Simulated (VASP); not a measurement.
# TiAl7N8 (F-43m) in VASP: a series of runs

TiAl7N8 is run at these levels: PBE+U; tasks: single point.

Everything below comes from runs of VASP 6.6.1. Logs are shortened: lines on timing, memory, paths and dates and some standing lists are left out, and cuts for length are marked.

## Step 1: The cell of the first run

The structure is cubic, space group F-43m (No. 216). Conventional cell: a = 8.760 Å, b = 8.760 Å, c = 8.760 Å, α = 90.00°, β = 90.00°, γ = 90.00°. Within 2.5 Å of Ti (site symmetry -43m) lie 4 N at 1.90 Å. Within 2.5 Å of Al (site symmetry 2mm) lie 4 N at 1.90 Å. Al (site symmetry -43m) has 4 N at 1.90 Å within 2.5 Å. N (site symmetry 3m) has 1 Ti at 1.90 Å and 3 Al at 1.90 Å within 2.5 Å. Within 2.5 Å of N (site symmetry 3m) lie 4 Al at 1.90 Å.

## Step 2: Single point, PBE+U, collinear spin

File INCAR:

```
PREC = Accurate
ENCUT = 600
EDIFF = 1E-6
ISMEAR = -1
SIGMA = 0.01
LREAL = False
LASPH = True
NELM = 200
ALGO = Normal
ISIF = 2
LWAVE = False
LCHARG = False
ISPIN = 2
MAGMOM = 2 0 0 0 0 0 0 0 0 0 0 0 0 0 0 0
LORBIT = 11
LMAXMIX = 4
LDAU = True
LDAUTYPE = 2
LDAUL = 2 -1 -1
LDAUU = 4 0 0
LDAUJ = 0 0 0
LDAUPRINT = 1
GGA = PE
NBANDS = 54
GGA_COMPAT = False
```

File KPOINTS:

```
Automatic mesh
0
Gamma
  1 1 1
```

File POSCAR:

```
TiAl7N8
1.0
    0.0000000000      4.3800000000      4.3800000000
    4.3800000000      0.0000000000      4.3800000000
    4.3800000000      4.3800000000      0.0000000000
Ti Al N
1 7 8
Direct
    0.0000000000      0.0000000000      0.0000000000
    0.0000000000      0.0000000000      0.5000000000
    0.0000000000      0.5000000000      0.0000000000
    0.0000000000      0.5000000000      0.5000000000
    0.5000000000      0.0000000000      0.0000000000
    0.5000000000      0.0000000000      0.5000000000
    0.5000000000      0.5000000000      0.0000000000
    0.5000000000      0.5000000000      0.5000000000
    0.1250000000      0.1250000000      0.1250000000
    0.1250000000      0.1250000000      0.6250000000
    0.1250000000      0.6250000000      0.1250000000
    0.1250000000      0.6250000000      0.6250000000
    0.6250000000      0.1250000000      0.1250000000
    0.6250000000      0.1250000000      0.6250000000
    0.6250000000      0.6250000000      0.1250000000
    0.6250000000      0.6250000000      0.6250000000
```

Potentials or basis: VASP PAW PBE potentials, release 64 (Ti_sv, Al, N).

Run with:

```console
$ cat potpaw_PBE.64/Ti_sv/POTCAR potpaw_PBE.64/Al/POTCAR potpaw_PBE.64/N/POTCAR > POTCAR
$ mpirun -np 1 vasp_gam > vasp.out
```

OUTCAR:

```text
PREC = Accurate
   ENCUT = 600
   EDIFF = 1E-6
   ISMEAR = -1
   LREAL = False
   LASPH = True
   NELM = 200
   ISIF = 2
   ISPIN = 2
   LORBIT = 11
   GGA = PE

 ion  position               nearest neighbor table
   1  0.000  0.000  0.000-   9 1.90  10 1.90  11 1.90  13 1.90   3 3.10   5 3.10   2 3.10   2 3.10
                             4 3.10   6 3.10   3 3.10   4 3.10   7 3.10   5 3.10   6 3.10   7 3.10
   2  0.000  0.000  0.500-  10 1.90   9 1.90  12 1.90  14 1.90   4 3.10   6 3.10   1 3.10   1 3.10
                             3 3.10   5 3.10   3 3.10   4 3.10   8 3.10   5 3.10   6 3.10   8 3.10
   3  0.000  0.500  0.000-  11 1.90   9 1.90  12 1.90  15 1.90   4 3.10   7 3.10   1 3.10   2 3.10
                             4 3.10   8 3.10   1 3.10   2 3.10   5 3.10   5 3.10   7 3.10   8 3.10
   4  0.000  0.500  0.500-  12 1.90  11 1.90  10 1.90  16 1.90   3 3.10   8 3.10   2 3.10   1 3.10
                             3 3.10   7 3.10   1 3.10   2 3.10   6 3.10   6 3.10   7 3.10   8 3.10
   5  0.500  0.000  0.000-  13 1.90   9 1.90  14 1.90  15 1.90   6 3.10   7 3.10   1 3.10   2 3.10
                             6 3.10   8 3.10   3 3.10   7 3.10   8 3.10   1 3.10   2 3.10   3 3.10
   6  0.500  0.000  0.500-  14 1.90  13 1.90  10 1.90  16 1.90   5 3.10   8 3.10   2 3.10   1 3.10
                             5 3.10   7 3.10   4 3.10   7 3.10   8 3.10   1 3.10   2 3.10   4 3.10
   7  0.500  0.500  0.000-  15 1.90  13 1.90  11 1.90  16 1.90   5 3.10   8 3.10   3 3.10   4 3.10
                             6 3.10   8 3.10   1 3.10   5 3.10   6 3.10   1 3.10   3 3.10   4 3.10
   8  0.500  0.500  0.500-  16 1.90  14 1.90  15 1.90  12 1.90   6 3.10   7 3.10   4 3.10   3 3.10
                             5 3.10   7 3.10   2 3.10   5 3.10   6 3.10   2 3.10   3 3.10   4 3.10
   9  0.125  0.125  0.125-   1 1.90   2 1.90   3 1.90   5 1.90
  10  0.125  0.125  0.625-   2 1.90   1 1.90   4 1.90   6 1.90
  11  0.125  0.625  0.125-   3 1.90   1 1.90   4 1.90   7 1.90
  12  0.125  0.625  0.625-   4 1.90   3 1.90   2 1.90   8 1.90
  13  0.625  0.125  0.125-   5 1.90   1 1.90   6 1.90   7 1.90
  14  0.625  0.125  0.625-   6 1.90   5 1.90   2 1.90   8 1.90
  15  0.625  0.625  0.125-   7 1.90   5 1.90   3 1.90   8 1.90
  16  0.625  0.625  0.625-   8 1.90   6 1.90   7 1.90   4 1.90

  LATTYP: Found a face centered cubic cell.
 ALAT       =     8.7600000000

  Lattice vectors:

 A1 = (   0.0000000000,   4.3800000000,   4.3800000000)
 A2 = (   4.3800000000,   0.0000000000,   4.3800000000)
 A3 = (   4.3800000000,   4.3800000000,   0.0000000000)

Analysis of symmetry for initial positions (statically):
=====================================================================
 Subroutine PRICEL returns:
 Original cell was already a primitive cell.

 Routine SETGRP: Setting up the symmetry group for a
 face centered cubic supercell.

 Subroutine GETGRP returns: Found 24 space group operations
 (whereof 24 operations were pure point group operations)
 out of a pool of 48 trial point group operations.

The static configuration has the point symmetry T_d .

Analysis of symmetry for dynamics (positions and initial velocities):
=====================================================================
 Subroutine PRICEL returns:
 Original cell was already a primitive cell.

 Routine SETGRP: Setting up the symmetry group for a
 face centered cubic supercell.

 Subroutine GETGRP returns: Found 24 space group operations
 (whereof 24 operations were pure point group operations)
 out of a pool of 48 trial point group operations.

The dynamic configuration has the point symmetry T_d .

Analysis of structural, dynamic, and magnetic symmetry:
=====================================================================
 Subroutine PRICEL returns:
 Original cell was already a primitive cell.

 Routine SETGRP: Setting up the symmetry group for a
 face centered cubic supercell.

 Subroutine GETGRP returns: Found 24 space group operations
 (whereof 24 operations were pure point group operations)
 out of a pool of 48 trial point group operations.

The overall configuration has the point symmetry T_d .

 Subroutine INISYM returns: Found 24 space group operations
 (whereof 24 operations are pure point group operations),
 and found     1 'primitive' translations

[... 146 lines left out ...]
  0.3112  0.0000 -0.0000  0.0000 -0.0000
  0.0000  0.3112 -0.0000  0.0000 -0.0000
 -0.0000 -0.0000  0.0820  0.0000 -0.0000
  0.0000  0.0000  0.0000  0.3112 -0.0000
 -0.0000 -0.0000 -0.0000 -0.0000  0.0820

spin component  2

  0.2801 -0.0000 -0.0000 -0.0000  0.0000
 -0.0000  0.2801  0.0000  0.0000  0.0000
 -0.0000  0.0000  0.0804 -0.0000 -0.0000
 -0.0000  0.0000 -0.0000  0.2801 -0.0000
  0.0000  0.0000 -0.0000 -0.0000  0.0804

 occupancies and eigenvectors

  o =  0.0804  v =  0.0000  0.0000  0.0000  0.0000  0.0000  0.0000  0.0000  0.0515 -0.0000  0.9987      0.0000  0.0000  0.0000  0.0000  0.0000  0.0000  0.0000  0.0000  0.0000  0.0000
  o =  0.0804  v =  0.0000  0.0000  0.0000  0.0000  0.0000  0.0000 -0.0000  0.9987 -0.0000 -0.0515      0.0000  0.0000  0.0000  0.0000  0.0000  0.0000  0.0000  0.0000  0.0000  0.0000
  o =  0.0820  v =  0.0000 -0.0000 -0.0400  0.0000  0.9992  0.0000  0.0000  0.0000  0.0000  0.0000      0.0000  0.0000  0.0000  0.0000  0.0000  0.0000  0.0000  0.0000  0.0000  0.0000
  o =  0.0820  v =  0.0000 -0.0000 -0.9992  0.0000 -0.0400  0.0000  0.0000  0.0000  0.0000  0.0000      0.0000  0.0000  0.0000  0.0000  0.0000  0.0000  0.0000  0.0000  0.0000  0.0000
  o =  0.2801  v =  0.0000  0.0000  0.0000  0.0000  0.0000  0.0000 -0.9985 -0.0000 -0.0544  0.0000      0.0000  0.0000  0.0000  0.0000  0.0000  0.0000  0.0000  0.0000  0.0000  0.0000
  o =  0.2801  v =  0.0000  0.0000  0.0000  0.0000  0.0000  0.0000  0.0544 -0.0000 -0.9985 -0.0000      0.0000  0.0000  0.0000  0.0000  0.0000  0.0000  0.0000  0.0000  0.0000  0.0000
  o =  0.2801  v =  0.0000  0.0000  0.0000  0.0000  0.0000  1.0000  0.0000  0.0000  0.0000  0.0000      0.0000  0.0000  0.0000  0.0000  0.0000  0.0000  0.0000  0.0000  0.0000  0.0000
  o =  0.3112  v =  0.0000  0.5639 -0.0000 -0.8258  0.0000  0.0000  0.0000  0.0000  0.0000  0.0000      0.0000  0.0000  0.0000  0.0000  0.0000  0.0000  0.0000  0.0000  0.0000  0.0000
  o =  0.3112  v =  1.0000  0.0000  0.0000  0.0000  0.0000  0.0000  0.0000  0.0000  0.0000  0.0000      0.0000  0.0000  0.0000  0.0000  0.0000  0.0000  0.0000  0.0000  0.0000  0.0000
  o =  0.3112  v =  0.0000 -0.8258 -0.0000 -0.5639 -0.0000  0.0000  0.0000  0.0000  0.0000  0.0000      0.0000  0.0000  0.0000  0.0000  0.0000  0.0000  0.0000  0.0000  0.0000  0.0000

 number of electron      73.0000001 magnetization       1.0000136

 Free energy of the ion-electron system (eV)
  ---------------------------------------------------
  ext. energy  EPLUGINS =         0.00000000
  ---------------------------------------------------
  free energy    TOTEN  =      -109.90979560 eV

  energy without entropy =     -109.89070017  energy(sigma->0) =     -109.90024789

 E-fermi :   9.0321     XC(G=0): -10.9860

 val. band max:        6.5793378846   @ k =   0.0000   0.0000   0.0000
 cond. band min:       9.0390219401   @ k =   0.0000   0.0000   0.0000
 fundamental gap:      2.4596840555
 Fermi energy:         9.0320912416

 spin component 1

 k-point     1 :       0.0000    0.0000    0.0000
  band No.  band energies     occupation
      1     -49.5741      1.00000
      2     -25.9316      1.00000
      3     -25.9316      1.00000
      4     -25.9316      1.00000
      5      -8.5369      1.00000
      6      -6.6509      1.00000
[... 40 lines left out ...]
     47      13.8579      0.00000
     48      13.8579      0.00000
 Fermi energy:         9.0320912416

 spin component 2

 k-point     1 :       0.0000    0.0000    0.0000
  band No.  band energies     occupation
      1     -49.4640      1.00000
      2     -25.8202      1.00000
      3     -25.8202      1.00000
      4     -25.8202      1.00000
      5      -8.4758      1.00000
      6      -6.6242      1.00000
[... 40 lines left out ...]
     47      14.0265      0.00000
     48      14.0265      0.00000
 [bands above 48 left out]

------------------------ aborting loop because EDIFF is reached ----------------------------------------

  FORCE on cell =-STRESS in cart. coord.  units (eV):
  Direction    XX          YY          ZZ          XY          YZ          ZX
  --------------------------------------------------------------------------------------
  -------------------------------------------------------------------------------------
  Total       10.8009921     10.8009921     10.8009921     -0.0000000      0.0000000      0.0000000
  in kB      102.9726538    102.9726538    102.9726538     -0.0000000      0.0000000      0.0000000
  external PRESSURE =     102.9726538 kB  Pullay stress =       0.0000000 kB

 VOLUME and BASIS-vectors are now :
 -----------------------------------------------------------------------------
  energy-cutoff  :      600.00
  volume of cell :      168.06
      direct lattice vectors                 reciprocal lattice vectors
     0.000000000  4.380000000  4.380000000    -0.114155251  0.114155251  0.114155251
     4.380000000  0.000000000  4.380000000     0.114155251 -0.114155251  0.114155251
     4.380000000  4.380000000  0.000000000     0.114155251  0.114155251 -0.114155251

 POSITION                                       TOTAL-FORCE (eV/Angst)
 -----------------------------------------------------------------------------------
      0.00000      0.00000      0.00000         0.000000      0.000000     -0.000000
      2.19000      2.19000      0.00000         0.000000      0.000000     -1.039251
      2.19000      0.00000      2.19000         0.000000     -1.039251     -0.000000
      4.38000      2.19000      2.19000         1.039251      0.000000     -0.000000
      0.00000      2.19000      2.19000        -1.039251      0.000000     -0.000000
      2.19000      4.38000      2.19000         0.000000      1.039251     -0.000000
[... 8 lines left out ...]
      3.28500      3.28500      5.47500         0.017456      0.017456     -0.017456
      5.47500      5.47500      5.47500        -0.017456     -0.017456     -0.017456
 -----------------------------------------------------------------------------------
    total drift:                                0.000001      0.000001      0.000001

  FREE ENERGIE OF THE ION-ELECTRON SYSTEM (eV)
  ---------------------------------------------------
  free  energy   TOTEN  =      -109.9097955978 eV

  energy  without entropy=     -109.8907001727  energy(sigma->0) =     -109.90024789

 total charge

# of ion       s       p       d       tot
------------------------------------------
    1        2.250   6.270   2.063  10.583
    2        0.321   0.460   0.000   0.780
    3        0.321   0.460   0.000   0.780
    4        0.321   0.460   0.000   0.780
    5        0.321   0.460   0.000   0.780
    6        0.321   0.460   0.000   0.780
[... 8 lines left out ...]
   15        1.157   2.738   0.000   3.895
   16        1.157   2.738   0.000   3.895
--------------------------------------------------
tot         13.933  31.181   2.063  47.178

 magnetization (x)

# of ion       s       p       d       tot
------------------------------------------
    1        0.001   0.030   0.096   0.128
    2        0.000   0.011   0.000   0.011
    3        0.000   0.011   0.000   0.011
    4        0.000   0.011   0.000   0.011
    5        0.000   0.011   0.000   0.011
    6        0.000   0.011   0.000   0.011
[... 8 lines left out ...]
   15        0.002  -0.010   0.000  -0.008
   16        0.002  -0.010   0.000  -0.008
--------------------------------------------------
tot          0.014   0.070   0.096   0.180
```

Wall time 56 s (1 thread of Intel Xeon Platinum 8259CL at 2.50GHz (Skylake/Cascade Lake), shared host); peak memory 0.43 GiB.

Results:

- Free energy: -109.9098 eV
- Pressure: 10.3 GPa
- Band gap on the k mesh: zero (filled and empty bands touch)
- Net moment: 1.00 μB per cell
- Site moments: Ti +0.13; Al +0.01; N +0.00, -0.01 (each value once) μB
- Valence electrons inside the program's atomic spheres: Ti 10.58; Al 0.78; N 3.89, 3.90 (each value once)

Eigenvalues of the final occupation matrices:
```
    site  spin  trace               eigenvalues
site 1 d     1   1.10  0.08 0.08 0.31 0.31 0.31
site 1 d     2   1.00  0.08 0.08 0.28 0.28 0.28
```

Caveat: the k points lie up to 1.24 Å⁻¹ apart.

## Step 3: Single point, PBE+U, collinear spin

File INCAR:

```
SYSTEM = TiAl7N8
PREC = Accurate
ENCUT = 600
EDIFF = 1E-6
ISMEAR = -1
SIGMA = 0.01
LREAL = .FALSE.
LASPH = .TRUE.
NELM = 200
ALGO = Normal
ISIF = 2
LWAVE = .FALSE.
LCHARG = .FALSE.
ISPIN = 2
MAGMOM = 2 0 0 0 0 0 0 0 0 0 0 0 0 0 0 0
LORBIT = 11
LMAXMIX = 4
LDAU = .TRUE.
LDAUTYPE = 2
LDAUL = 2 -1 -1
LDAUU = 4 0 0
LDAUJ = 0 0 0
LDAUPRINT = 1
GGA = PE
NBANDS = 54
GGA_COMPAT = .FALSE.
```

File KPOINTS:

```
regular mesh
0
G
  1 1 1
  0 0 0
```

POSCAR is that of step 2.

Potentials or basis: VASP PAW PBE potentials, release 64 (Ti_sv, Al, N).

Run with:

```console
$ cat potpaw_PBE.64/Ti_sv/POTCAR potpaw_PBE.64/Al/POTCAR potpaw_PBE.64/N/POTCAR > POTCAR
$ mpirun -np 1 vasp_gam > vasp.out
```

Run time: 55 s. Hardware: 1 thread of Intel Xeon Platinum 8259CL at 2.50GHz (Skylake/Cascade Lake), shared host; peak memory 0.42 GiB.

It converged, with:

* Free energy: -109.9098 eV
* Pressure: 10.3 GPa
* Band gap on the k mesh: zero (filled and empty bands touch)
* Net moment: 1.00 μB per cell
* Site moments: Ti +0.13; Al +0.01; N +0.00, -0.01 (each value once) μB
* Valence electrons inside the program's atomic spheres: Ti 10.58; Al 0.78; N 3.89, 3.90 (each value once)

Levels at points of the mesh, in eV from the Fermi level:
Spin up:
```
           k point  band 33  band 34  band 35  band 36  band 37  band 38  band 39  band 40
(0.00, 0.00, 0.00)    -3.08    -2.46    -2.46    -2.46     0.01     0.01     0.01     1.23
```
Spin down:
```
           k point  band 33  band 34  band 35  band 36  band 37  band 38  band 39  band 40
(0.00, 0.00, 0.00)    -3.07    -2.45    -2.45    -2.45     0.52     0.52     0.52     1.61
```

Eigenvalues of the final occupation matrices:
```csv
site,spin,trace,eigenvalues
site 1 d,1,1.10,0.08 0.08 0.31 0.31 0.31
site 1 d,2,1.00,0.08 0.08 0.28 0.28 0.28
```

Caveat: the k points lie up to 1.24 Å⁻¹ apart.
